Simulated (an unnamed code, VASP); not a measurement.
**TiSe2 in two plane-wave programs**

One calculation is typed for both programs; each brings its own data sets. How far apart do they land? The cell is taken from a series of runs on this material, whose earlier steps may have relaxed, scaled, displaced or heated it; both programs get it as it stands.

Program: the unnamed code. Level of theory: plane waves, with VASP 6.6.1 beside it; PBEsol. Results are calculated unless marked as measured.

**1. Set-up**

The cell holds 3 atoms: 1 Ti and 2 Se. Cell: a = 3.431 Å, b = 3.431 Å, c = 29.927 Å, α = 90.0°, β = 90.0°, γ = 120.0°. Vacuum lies along c.

**2. The unnamed code: zone-centre phonons, PBEsol**

The unnamed code runs on its PAW soft_1 files.

Second derivatives magnify differences that forces hide, and they need a tight electronic threshold.

Contents of input.yaml:

```yaml
crystal:
  lattice:
    - [3.4313599128, 0.0, 0.0]
    - [-1.7156799564, 2.971644854, 0.0]
    - [0.0, 0.0, 29.9272]
  atoms:
    - { symbol: Ti, position: [0.0, 0.0, 0.3341441899] }
    - { symbol: Se, position: [0.3333333333, 0.6666666667, 0.3864872307] }
    - { symbol: Se, position: [0.6666666667, 0.3333333333, 0.2818011491] }
  periodic: [true, true, false]
kpoints:
  mp_grid: { grid: [15, 15, 1] }
hamiltonian:
  xc: pbesol
  pseudopotentials: { kind: paw, paw: { folder: soft_1 }, xc_functional: pbe }
scf:
  occupations: { method: methfessel_paxton, width: 0.2 }
output:
  eigenvalues: true
phonons:
  method: dfpt
```

Launch:

```sh
$ dft run input.yaml --threads 4 --pin off --max-ram 16384MiB --backend cpu --events-out ev --progress --plain --runs-dir out
```

Numbers of over 12 decimals in the logs are rounded to 6 here.

Output:

```text
Warning: crystal.symmetry: narrowed to the stabiliser of the run's FFT grids — unitary ops 12 → 6. A phonons.method: dfpt run fills in the rows of the dynamical matrix that it does not solve by its symmetry operations, which is exact only for operations that map its FFT grids onto themselves: filled in by any other, the frequencies could depend on the order in which like atoms are typed, or, by more than the grids' own error, on where the crystal sits among the grids' points. Excluded: 6 operations. The run can therefore solve more perturbations, solve them on more k-points, or both, and cost more. [rest of the remark cut]
Engine: dft, aarch64-unknown-linux-gnu
Pseudopotentials: kind: paw
Pseudopotential: Ti, paw, valence charge 12, recommended cutoff 420 eV (normal), soft_1/Ti.paw
Pseudopotential: Se, paw, valence charge 16, recommended cutoff 420 eV (normal), soft_1/Se.paw
Functional definition: PBEsol
  exchange = pbesol_x
  correlation = pbesol_c
Crystal: 3 atoms, lattice volume = 305.161 Å³
Basis set: ecut = 420 eV, 5921 PW (Γ), exchange–correlation on 48×48×432 points (8 copies of the dense FFT grid, shifted against one another)
Bands: 27, of which v1, the nominal top of the filled ones, is band 22 counted from 1 (21 counted from 0)
Symmetry: 12 space group operations
k-points: 64 of 225 (irreducible under 2 space group operations, time reversal used)
Non-local potential: Ti, projectors of the file, l = 0: 3, l = 1: 2, l = 2: 3, l = 3: 1
Non-local potential: Se, projectors of the file, l = 0: 2, l = 1: 2, l = 2: 3, l = 3: 1
PAW form: soft (Blöchl's): semilocal exchange-correlation on the pseudo side does not see the compensation charge
PAW frozen core: Ti, regenerated for the run's functional, and the local potential with it (the file was generated under x = pbe(κ = 0.804, μ = 0.219515), c = pbe(β = 0.066725))
PAW frozen core: Se, regenerated for the run's functional, and the local potential with it (the file was generated under x = pbe(κ = 0.804, μ = 0.219515), c = pbe(β = 0.066725))
PAW one-centre angular grid: Ti, 590 points (default); XC on 64 Gauss nodes
PAW one-centre angular grid: Se, 590 points (default); XC on 64 Gauss nodes
Initial density: superposition of atomic densities (neutral atoms: chi_scale 0, normalization atom)
Initial wavefunctions: pseudopotential atomic-orbital guess
Functional: x = pbesol(κ = 0.804, μ = 0.123457), c = pbesol(β = 0.046)
SCF iter   1: F=—  HF=-13326.233146 eV  |F-HF|=—  |Δ(HF+E_count)|=         —  Δρ=2.15e-2  dr2=1.88e0  ethr=3.10e-3  ⟨swp⟩=11.5  Hψ=10293  notcnv=0
preconditioner: auto → LDOS  [metal: Δε(μ)=0.059 eV  Ē_g=7.747 eV  σ=0.200 eV  W_gap=0.24  n_scr=18 (ndim 8)  ℏωp=8.5 eV  f_vac=0.763  D(μ)=0.73/eV (n_scr^D=6)  β→1.0]
SCF iter   2: F=—  HF=-13326.476778 eV  |F-HF|=—  |Δ(HF+E_count)|=   2.44e-1  S|Δr|=    0.00e0  Δρ=2.04e-2  dr2=2.52e0  ethr=3.10e-3  ⟨swp⟩=4.0  Hψ=4833  notcnv=0  defer=6
SCF iter   3: F=—  HF=-13325.656327 eV  |F-HF|=—  |Δ(HF+E_count)|=   8.20e-1  S|Δr|=    0.00e0  Δρ=2.38e-3  dr2=1.43e-2  ethr=3.10e-3  ⟨swp⟩=4.3  Hψ=3918  notcnv=0  defer=6
SCF iter   4: F=—  HF=-13325.668634 eV  |F-HF|=—  |Δ(HF+E_count)|=   1.23e-2  S|Δr|=    0.00e0  Δρ=1.32e-3  dr2=3.64e-3  ethr=3.24e-5  ⟨swp⟩=3.4  Hψ=4171  notcnv=0  defer=6
SCF iter   5: F=—  HF=-13325.667642 eV  |F-HF|=—  |Δ(HF+E_count)|=   9.93e-4  S|Δr|=    0.00e0  Δρ=6.12e-4  dr2=6.09e-4  ethr=8.26e-6  ⟨swp⟩=2.9  Hψ=3356  notcnv=0  defer=6
SCF iter   6: F=—  HF=-13325.667485 eV  |F-HF|=—  |Δ(HF+E_count)|=   1.57e-4  S|Δr|=    0.00e0  Δρ=1.65e-4  dr2=2.35e-4  ethr=1.38e-6  ⟨swp⟩=3.1  Hψ=3636  notcnv=0  defer=6
SCF iter   7: F=—  HF=-13325.667458 eV  |F-HF|=—  |Δ(HF+E_count)|=   2.66e-5  S|Δr|=    0.00e0  Δρ=2.75e-5  dr2=3.82e-6  ethr=5.35e-7  ⟨swp⟩=2.1  Hψ=2245  notcnv=0  defer=6
SCF iter   8: F=—  HF=-13325.667451 eV  |F-HF|=—  |Δ(HF+E_count)|=   6.66e-6  S|Δr|=    0.00e0  Δρ=4.99e-6  dr2=3.65e-7  ethr=8.68e-9  ⟨swp⟩=3.9  Hψ=3680  notcnv=0  defer=6
SCF iter   9: F=—  HF=-13325.667451 eV  |F-HF|=—  |Δ(HF+E_count)|=   4.71e-8  S|Δr|=    0.00e0  Δρ=1.08e-6  dr2=8.84e-9  ethr=8.30e-10  ⟨swp⟩=2.8  Hψ=2632  notcnv=0  defer=6
SCF iter  10: F=—  HF=-13325.667451 eV  |F-HF|=—  |Δ(HF+E_count)|=   3.40e-8  S|Δr|=    0.00e0  Δρ=2.23e-7  dr2=9.37e-11  ethr=2.01e-11  ⟨swp⟩=3.5  Hψ=3613  notcnv=0  defer=6
SCF iter  11: F=—  HF=-13325.667451 eV  |F-HF|=—  |Δ(HF+E_count)|=   2.93e-9  S|Δr|=    0.00e0  Δρ=5.87e-8  dr2=2.82e-11  ethr=1.00e-12  ⟨swp⟩=14.1  Hψ=12778  notcnv=0
SCF iter  12: F=-13325.667451 eV  HF=-13325.667451 eV  |F-HF|=1.09e-11  |Δ(HF+E_count)|=  2.60e-10  S|Δr|=    0.00e0  Δρ=2.23e-8  dr2=3.38e-12  ethr=1.00e-12  ⟨swp⟩=7.5  Hψ=8360  notcnv=0
SCF 1 converged in 12 iterations: F = -13325.667451 eV  dr2 = 3.38e-12
  greatest PAW one-centre occupation: 1.000 electrons in one spin orbital (limit 2), on the Se atom at site 2 (counted from 0), in its partial waves of l = 2
DFPT response loops at Γ: preconditioner auto → none (partly filled bands, converged f_vac=0.771); β = 0.50; Broyden in place of MSR1
SCF converged after 12 iterations
Stability not checked: this state was not tested for a lower state beside it, because cold or Methfessel-Paxton smearing, or corrected tetrahedra, fill the levels in a way that the test cannot read (fill_not_monotonic; see scf.lower_state_search)
Free energy (F): -13325.667451 eV
Harris-Foulkes:  -13325.667451 eV  (|F-HF|=1.09e-11)
Internal energy: -13325.669463 eV  (E = F + TS)
E sigma→0 (E₀):  -13325.667954 eV
Entropy (-TS):   0.002012 eV (0.671 meV/atom)
Fermi energy:    -5.286610 eV
Step filling:    the computed levels leave a gap of 0.0000 eV = 0.0 smearing widths at the electron count; against every level under it full and every level over it empty, smearing changes F+E_penalty+E_count by +0.085 meV and its σ→0 estimate by -0.418 meV
--- Per-component energies (eV) ---
  E_band       = -1576.774143
  E_kinetic    = 502.472058
  E_local      = -106549.622844  (includes V_loc(G=0)·N_el)
  E_nonlocal   = -644.522150
  E_hartree    = 52995.983722
  E_xc         = -285.187562
  E_vxc        = -326.634200  (∫ρ·V_xc dr)
  E_paw        = -5188.960058  (= ΣΔE_a)
  E_vpaw       = -550.433967  (= ΣTr[D̂ρ^β])
  E_aug_tail   = -0.000778  (compensation charges beyond the density's cutoff)
  E_ewald      = 45842.011862
  E_core_change = 2.156288  (= ΣΔE_core)
  E_smearing   = 0.002012  (= −TS)
  E_closure    = -0.000000  (closes the sum)
  Σ components = -13325.667451   (vs F -13325.667451, Δ=0.00e0)
--- Band table (eV; the first three rows and the last of 64) ---
  k-point 0: bands = [... 18 lower, -7.3175, -6.9204, -4.7050, -4.7050, -4.5232, -4.5206, -4.5206, -1.5019, ... 1 higher]
  k-point 1: bands = [... 18 lower, -7.3036, -6.6624, -5.3100, -5.0759, -4.6188, -4.1802, -4.1539, -1.8013, ... 1 higher]
  k-point 2: bands = [... 18 lower, -7.2723, -6.4399, -6.2506, -5.4975, -4.7009, -3.9167, -3.8534, -2.3099, ... 1 higher]
  k-point 63: bands = [... 18 lower, -8.2034, -7.9400, -7.7381, -7.0291, -4.3139, -3.8659, -3.3829, -2.6454, ... 1 higher]
--- Phonons (Γ-DFPT): 6 representative perturbations + reference, on 64 of 225 k-points (Σ response iterations 32) ---
  ASR residual: 2.354e-5 → 0.000e0 eV/Å²; symmetrization residual: 1.462e-5 eV/Å²
  The last average, over the group as it would stand without the narrowing to the FFT grids, took up to 1.541e-6 eV/Å² of the zone centre's force constants
  ASR residual per site (eV/Å²): 2.35e-5 2.35e-5 9.74e-6
  Γ frequencies (cm⁻¹): 0.00 0.00 0.00 136.68 136.68 157.16 157.16 196.57 315.01
  non-analytic LO–TO correction: not included (Born effective charges unavailable; polar crystals: no LO–TO splitting at Γ)
```

It took 3.5 min on 4 threads of Arm Neoverse N1, shared host; peak memory 2 GiB.

(Part 1 of 2 ends here.)

[Lines on the potential files, build, host, timing and source positions are cut from VASP's logs without a mark.]

[Logs are printed without paths, hosts, clocks, repeated set-up lines and the standing remarks that a program may print on its own settings, such as how far it seeks lower states.]

[Hosts, paths, dates, database ids (printed as entryN), source tags and the programs' standing remarks are cut or masked in the printed files.]

[VASP runs that did not converge can be left out without a line of their own.]
